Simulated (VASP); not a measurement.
These are PBE GGA, VASP's PBE PAW potentials (set 64) (plane waves; VASP) values and carry that method's errors.

VASP ran on this input.

File KPOINTS:
```
Regular mesh
0
gamma
 6 6 6
```

**INCAR**
```
! general
SYSTEM = Na2S
PREC   = Accurate
ENCUT  = 520
LREAL  = F   ! projection in real space or not
LASPH  = T   ! aspherical one-centre terms

! electronic loop
EDIFF  = 1E-7
NELM   = 100   ! most electronic steps
ALGO   = Normal   ! blocked Davidson

! smearing
ISMEAR = 0
SIGMA  = 0.05

! functional
GGA    = PE   ! PBE

! ions
ISIF   = 2   ! forces and stress, cell fixed

! output
LWAVE  = F
LCHARG = F
```

### POSCAR
```
Na2S
3.3145060
  0.0000000000   1.0000000299   1.0000000299
  1.0000000299   0.0000000000   1.0000000299
  1.0000000299   1.0000000299   0.0000000000
Na S
2 1
Cartesian
  0.5000000149   0.5000000149   0.5000000149
  1.5000000448   1.5000000448   1.5000000448
  1.0000000299   1.0000000299   0.0000000000
```

POTCAR, in this order: Na_pv S (PBE.64 set). Program: vasp_std.

Output of the run:

**OSZICAR**
```
       N       E                     dE             d eps       ncg     rms          rms(c)
DAV:   1     0.144427390209E+03    0.14443E+03   -0.10522E+04   448   0.146E+03
DAV:   2     0.243500720986E+01   -0.14199E+03   -0.13935E+03   466   0.366E+02
DAV:   3    -0.105862130455E+02   -0.13021E+02   -0.12968E+02   550   0.106E+02
DAV:   4    -0.108298485352E+02   -0.24364E+00   -0.24347E+00   538   0.155E+01
DAV:   5    -0.108343953737E+02   -0.45468E-02   -0.45465E-02   558   0.223E+00    0.367E+00
DAV:   6    -0.100118725679E+02    0.82252E+00   -0.18553E+00   502   0.658E+00    0.290E+00
DAV:   7    -0.996084786732E+01    0.51025E-01   -0.22855E-01   532   0.236E+00    0.191E+00
DAV:   8    -0.997012549862E+01   -0.92776E-02   -0.19774E-02   466   0.129E+00    0.627E-01
DAV:   9    -0.997004573161E+01    0.79767E-04   -0.35101E-04   580   0.168E-01    0.531E-01
DAV:  10    -0.997197896777E+01   -0.19332E-02   -0.61402E-03   448   0.465E-01    0.231E-01
DAV:  11    -0.997194807453E+01    0.30893E-04   -0.23992E-04   508   0.115E-01    0.117E-01
DAV:  12    -0.997197715705E+01   -0.29083E-04   -0.19291E-04   448   0.100E-01    0.771E-02
DAV:  13    -0.997197829100E+01   -0.11339E-05   -0.10135E-05   484   0.238E-02    0.272E-02
DAV:  14    -0.997197706408E+01    0.12269E-05   -0.51068E-06   526   0.154E-02    0.326E-03
DAV:  15    -0.997197709329E+01   -0.29215E-07   -0.10154E-06   484   0.557E-03    0.389E-03
DAV:  16    -0.997197704915E+01    0.44139E-07   -0.25792E-08   374   0.888E-04
   1 F= -.99719770E+01 E0= -.99719770E+01  d E =-.361451E-14
```

File OUTCAR:
```
------------------------ aborting loop because EDIFF is reached ----------------------------------------
  FORCE on cell =-STRESS in cart. coord.  units (eV):
  Direction    XX          YY          ZZ          XY          YZ          ZX
  --------------------------------------------------------------------------------------
  Total       -0.3284552     -0.3284552     -0.3284552      0.0000000      0.0000000      0.0000000
  in kB       -7.2260387     -7.2260387     -7.2260387      0.0000000      0.0000000      0.0000000
  external PRESSURE =      -7.2260387 kB  Pullay stress =       0.0000000 kB
  volume of cell :       72.83
      direct lattice vectors                 reciprocal lattice vectors
     0.000000000  3.314506099  3.314506099    -0.150852038  0.150852038  0.150852038
     3.314506099  0.000000000  3.314506099     0.150852038 -0.150852038  0.150852038
     3.314506099  3.314506099  0.000000000     0.150852038  0.150852038 -0.150852038
 POSITION                                       TOTAL-FORCE (eV/Angst)
 -----------------------------------------------------------------------------------
      1.65725      1.65725      1.65725        -0.000000      0.000000     -0.000000
      4.97176      4.97176      4.97176         0.000000     -0.000000      0.000000
      0.00000      0.00000      0.00000         0.000000     -0.000000     -0.000000
 -----------------------------------------------------------------------------------
    total drift:                                0.000000      0.000000      0.000000
  FREE ENERGIE OF THE ION-ELECTRON SYSTEM (eV)
  ---------------------------------------------------
  free  energy   TOTEN  =        -9.9719770492 eV

  energy  without entropy=       -9.9719770492  energy(sigma->0) =       -9.97197705
```
(Selected blocks of OUTCAR.)

The compound is Na2S in the antifluorite structure. This cell is one point of a volume scan, at 1.03 of the reference volume.
